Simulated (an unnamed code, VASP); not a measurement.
# Two plane-wave programs on SiTe2

```
Si Te
1.0
     3.51714    0.00000    0.00000
    -1.75857    3.04593    0.00000
     0.00000    0.00000   32.00000
Si Te
1 2
Direct
  0.00000 0.00000 0.50000
  0.33333 0.66667 0.55975
  0.33333 0.66667 0.44025
```

The cell was built by a generator and needn't be a form met in nature.

Alike in both runs: functional PBE; dispersion D3(BJ); k mesh 15 × 15 × 1; occupations gaussian, width 0.1 eV; no spin polarisation.

The unnamed code relaxed the structure, and its values are those at the end. VASP's run is a single point on that final structure, the one shown.

```csv
,VASP,unnamed code
version,VASP 6.6.1,unnamed code
potentials or method,"VASP PAW PBE potentials, release 64 (Si, Te)","scalar-relativistic, plane waves, PAW"
plane-wave cutoff (eV),520,420
valence electrons in the cell,16,36
```

VASP gave:

- gap on the k mesh at the Fermi level (eV): none
- work function, face that differs most (eV): 4.68

**Question.** Which values does the unnamed code return?

**Answer.** gap on the k mesh at the Fermi level (eV): none; work function, face that differs most (eV): 4.67.

A gap of «none» marks a metal or a gap that the smearing closes. The two sets of potentials don't hold the same shells in valence.

The runs have no spin-orbit coupling, so splittings on Te are missing.
